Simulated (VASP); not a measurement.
Output of a VASP run:

**OUTCAR**
```
 ion  position               nearest neighbor table
   1  0.000  0.000  0.334-   5 2.36   6 2.36   5 2.36   6 2.36   4 2.49   4 2.49   4 2.49   4 2.49
  LATTYP: Found a simple tetragonal cell.
 ALAT       =     3.5058450972
 C/A-ratio  =     7.2735042736
 Subroutine PRICEL returns:
 Original cell was already a primitive cell.
 Subroutine GETGRP returns: Found  8 space group operations
The static configuration has the point symmetry C_4v.
The dynamic configuration has the point symmetry C_4v.
 Subroutine INISYM returns: Found  8 space group operations
 Subroutine IBZKPT returns following result:
 Found     15 irreducible k-points:

 Following reciprocal coordinates:
            Coordinates               Weight
  0.000000  0.000000  0.000000      1.000000
  0.125000  0.000000  0.000000      4.000000
  0.250000  0.000000  0.000000      4.000000
  0.375000  0.000000  0.000000      4.000000
  0.500000  0.000000  0.000000      2.000000
  0.125000  0.125000  0.000000      4.000000
  0.250000  0.125000  0.000000      8.000000
  0.375000  0.125000  0.000000      8.000000
  0.500000  0.125000  0.000000      4.000000
  0.250000  0.250000  0.000000      4.000000
  0.375000  0.250000  0.000000      8.000000
  0.500000  0.250000  0.000000      4.000000
  0.375000  0.375000  0.000000      4.000000
  0.500000  0.375000  0.000000      4.000000
  0.500000  0.500000  0.000000      1.000000
   k-points           NKPTS =     15   k-points in BZ     NKDIM =     15   number of bands    NBANDS=     61
   number of dos      NEDOS =    301   number of ions     NIONS =     12
   total plane-waves  NPLWV =  40824
   dimension x,y,z NGX =    18 NGY =   18 NGZ =  126
   dimension x,y,z NGXF=    36 NGYF=   36 NGZF=  252
   ions per type =               3   9
   PREC   = normal    normal or accurate (medium, high low for compatibility)
   ISTART =      1    job   : 0-new  1-cont  2-samecut
   ICHARG =      0    charge: 1-file 2-atom 10-const
   ISPIN  =      1    spin polarized calculation?
   LNONCOLLINEAR =      F non collinear calculations
   LSORBIT =      F    spin-orbit coupling
   INIWAV =      1    electr: 0-lowe 1-rand  2-diag
   ENCUT  =  400.0 eV  29.40 Ry    5.42 a.u.   5.72  5.72 41.58*2*pi/ulx,y,z
   NELM   =    100;   NELMIN=  4; NELMDL=  0     # of ELM steps
   EDIFF  = 0.1E-05   stopping-criterion for ELM
   LREAL  =      F    real-space projection
   NLSPLINE    = F    spline interpolate recip. space projectors
   LMAXMIX     =    4 max onsite mixed and CHGCAR
   VOSKOWN=      0    Vosko Wilk Nusair interpolation
   EDIFFG = 0.1E-04   stopping-criterion for IOM
   NSW    =      0    number of steps for IOM
   NBLOCK =      1;   KBLOCK =      1    inner block; outer block
   IBRION =     -1    ionic relax: 0-MD 1-quasi-New 2-CG
   NFREE  =      0    steps in history (QN), initial steepest desc. (CG)
   ISIF   =      2    stress and relaxation
   ISYM   =      2    0-nonsym 1-usesym 2-fastsym
   TEIN   =    0.0    initial temperature
   TEBEG  =    0.0;   TEEND  =   0.0 temperature during run
   SMASS  =  -3.00    Nose mass-parameter (am)
   PSTRESS=    0.0 pullay stress
   NELECT =     102.0000    total number of electrons
   EFERMI =   0.00;   METHOD = LEGACY
   ISMEAR =     1;   SIGMA  =   0.10  broadening in eV -4-tet -1-fermi 0-gaus
   IALGO  =     38    algorithm
   LDIAG  =      T    sub-space diagonalisation (order eigenvalues)
   IMIX   =      4    mixing-type and parameters
     AMIX     =   0.40;   BMIX     =  1.00
     AMIX_MAG =   1.60;   BMIX_MAG =  1.00
     AMIN     =   0.10
   GGA     = PE    functional components
   VOSKOWN =     0    Vosko Wilk Nusair interpolation
   LHFCALC =     F    Hartree Fock is set to
   LHFONE  =     F    Hartree Fock one center treatment
   AEXX    =    0.0000 exact exchange contribution
   IVDW    =     0    specifies the selected vdW correction
   LEPSILON=     F    determine dielectric tensor
   LRPA    =     F    only Hartree local field effects (RPA)
  energy-cutoff  :      400.00
...
```

File OSZICAR:
```
       N       E                     dE             d eps       ncg     rms          rms(c)
DAV:   1    -0.677838088366E+02   -0.67784E+02   -0.25173E+00  3524   0.106E+01    0.757E+00
DAV:   2    -0.201417864308E+03   -0.13363E+03   -0.63634E+02  3554   0.338E+02    0.108E+02
DAV:   3    -0.670167194961E+02    0.13440E+03   -0.63216E+02  3234   0.114E+02    0.284E+01
DAV:   4    -0.686422662513E+02   -0.16255E+01   -0.91179E+01  2469   0.657E+01    0.133E+01
DAV:   5    -0.678551983318E+02    0.78707E+00   -0.88372E+00  2389   0.372E+01    0.662E+00
DAV:   6    -0.677822400651E+02    0.72958E-01   -0.25238E+00  2129   0.214E+01    0.551E+00
DAV:   7    -0.674928384872E+02    0.28940E+00   -0.12488E+00  2297   0.153E+01    0.193E+00
DAV:   8    -0.674557282755E+02    0.37110E-01   -0.38625E-01  2611   0.752E+00    0.129E+00
DAV:   9    -0.674684715984E+02   -0.12743E-01   -0.18701E-01  2227   0.601E+00    0.119E+00
DAV:  10    -0.674659039393E+02    0.25677E-02   -0.16903E-01  2116   0.548E+00    0.101E+00
DAV:  11    -0.674655777733E+02    0.32617E-03   -0.10276E-02  2040   0.870E-01    0.914E-01
DAV:  12    -0.674637262162E+02    0.18516E-02   -0.10351E-03  2810   0.591E-01    0.849E-01
DAV:  13    -0.674621174068E+02    0.16088E-02   -0.35478E-03  2747   0.969E-01    0.721E-01
DAV:  14    -0.674587963532E+02    0.33211E-02   -0.10539E-02  3117   0.151E+00    0.291E-01
DAV:  15    -0.674589139112E+02   -0.11756E-03   -0.19783E-03  2574   0.402E-01    0.198E-01
DAV:  16    -0.674588005084E+02    0.11340E-03   -0.60079E-04  2510   0.294E-01    0.216E-01
DAV:  17    -0.674586898608E+02    0.11065E-03   -0.34220E-04  2330   0.228E-01    0.135E-01
DAV:  18    -0.674584899468E+02    0.19991E-03   -0.35534E-04  2772   0.208E-01    0.109E-01
DAV:  19    -0.674584861578E+02    0.37890E-05   -0.69007E-05  2027   0.622E-02    0.100E-01
DAV:  20    -0.674584710748E+02    0.15083E-04   -0.66199E-06  2006   0.173E-02    0.981E-02
DAV:  21    -0.674584889506E+02   -0.17876E-04   -0.11476E-05  2027   0.310E-02    0.103E-01
DAV:  22    -0.674584760022E+02    0.12948E-04   -0.83391E-06  1948   0.278E-02    0.933E-02
DAV:  23    -0.674584659479E+02    0.10054E-04   -0.14498E-05  2164   0.379E-02    0.920E-02
DAV:  24    -0.674584645643E+02    0.13836E-05   -0.85485E-06  1974   0.171E-02    0.907E-02
DAV:  25    -0.674584662406E+02   -0.16763E-05   -0.15754E-06  1081   0.111E-02    0.919E-02
DAV:  26    -0.674584653900E+02    0.85065E-06   -0.14313E-07   975   0.371E-03
   1 F= -.67458465E+02 E0= -.67460772E+02  d E =0.691934E-02
```

**OUTCAR**
```
------------------------ aborting loop because EDIFF is reached ----------------------------------------
  FORCE on cell =-STRESS in cart. coord.  units (eV):
  Direction    XX          YY          ZZ          XY          YZ          ZX
  --------------------------------------------------------------------------------------
  Total       -2.9246366     -2.9246366     -0.7821546      0.0000000     -0.0000000     -0.0000000
  in kB      -14.9506687    -14.9506687     -3.9983549      0.0000000     -0.0000000     -0.0000000
  external PRESSURE =     -11.2998975 kB  Pullay stress =       0.0000000 kB
  volume of cell :      313.42
      direct lattice vectors                 reciprocal lattice vectors
     3.505845097  0.000000000  0.000000000     0.285237930  0.000000000  0.000000000
     0.000000000  3.505845097  0.000000000     0.000000000  0.285237930  0.000000000
     0.000000000  0.000000000 25.499779297     0.000000000  0.000000000  0.039216026
 POSITION                                       TOTAL-FORCE (eV/Angst)
 -----------------------------------------------------------------------------------
      0.00000      0.00000      8.51456        -0.000000     -0.000000      0.029265
      0.00000      0.00000     11.95700         0.000000     -0.000000     -0.008245
      0.00000      0.00000     15.45563         0.000000     -0.000000     -0.011392
      1.75292      1.75292      8.28183         0.000000     -0.000000      0.027021
      0.00000      1.75292     10.09435        -0.000000      0.000000      0.005561
      1.75292      0.00000     10.09435         0.000000     -0.000000      0.005561
      1.75292      1.75292     11.83400         0.000000      0.000000      0.000115
      0.00000      1.75292     13.62732        -0.000000      0.000000      0.005148
      1.75292      0.00000     13.62732         0.000000     -0.000000      0.005148
      1.75292      1.75292     15.37357         0.000000      0.000000     -0.013258
      0.00000      1.75292     17.06938        -0.000000      0.000000     -0.022462
      1.75292      0.00000     17.06938         0.000000     -0.000000     -0.022462
 -----------------------------------------------------------------------------------
    total drift:                                0.000000      0.000000     -0.013741
  FREE ENERGIE OF THE ION-ELECTRON SYSTEM (eV)
  ---------------------------------------------------
  free  energy   TOTEN  =       -67.4584653900 eV

  energy  without entropy=      -67.4653847298  energy(sigma->0) =      -67.46077184

 total charge

# of ion       s       p       d       tot
------------------------------------------
    1        0.769   0.820   0.000   1.589
    2        0.723   0.829   0.000   1.552
    3        0.728   0.833   0.000   1.561
    4        0.402   0.373   8.439   9.215
    5        0.486   0.576   8.418   9.479
    6        0.486   0.576   8.418   9.479
    7        0.480   0.558   8.410   9.448
    8        0.482   0.566   8.415   9.463
    9        0.482   0.566   8.415   9.463
   10        0.495   0.569   8.426   9.489
   11        0.475   0.394   8.420   9.290
   12        0.475   0.394   8.420   9.290
--------------------------------------------------
tot          6.482   7.054  75.780  89.316
```
(Selected blocks of OUTCAR.)

**POSCAR**
```
Ni3Si(100) slab
1
    3.5058450972     0.0000000000     0.0000000000
    0.0000000000     3.5058450972     0.0000000000
    0.0000000000     0.0000000000    25.4997792969
Si Ni
3 9
Direct
  0.0000000000   0.0000000000   0.3339073028
  0.0000000000   0.0000000000   0.4689061319
  0.0000000000   0.0000000000   0.6061083654
  0.5000000000   0.5000000000   0.3247803007
  0.0000000000   0.5000000000   0.3958601864
  0.5000000000   0.0000000000   0.3958601864
  0.5000000000   0.5000000000   0.4640825174
  0.0000000000   0.5000000000   0.5344092424
  0.5000000000   0.0000000000   0.5344092424
  0.5000000000   0.5000000000   0.6028903721
  0.0000000000   0.5000000000   0.6693930761
  0.5000000000   0.0000000000   0.6693930761
```

Task: Reconstruct the remaining input files.

Result: Several could match; the one computed here: the input of the run itself, PBE GGA, plane waves, VASP's PBE PAW potentials (set 64).

### INCAR
```
LCHARG = .FALSE.
PREC = Normal
SYSTEM = Ni3Si(100) slab
LMAXMIX = 4
LASPH = .TRUE.
ALGO = Normal   ! blocked Davidson
DIPOL = 0.5 0.5 0.5
ENCUT = 400   ! plane-wave cut-off (eV)
LWAVE = .FALSE.
NELMIN = 4
SIGMA = 0.1   ! width (eV)
EDIFF = 1E-6   ! SCF stop (eV)
LREAL = .FALSE.
LVHAR = .TRUE.
GGA = PE   ! PBE
NELM = 100   ! most electronic steps
IDIPOL = 3
ISMEAR = 1
LDIPOL = .TRUE.
LORBIT = 11
```

KPOINTS:
```
Automatic mesh
0
Gamma
8 8 1
0 0 0
```

POTCAR, in this order: Si Ni (PBE.64 set). Program: vasp_std. Read from the step before: WAVECAR.

The cell is a thin slab with vacuum, built from Ni3Si (L1_2): (100) face. The run is not spin-polarised, so no magnetic state was tried.
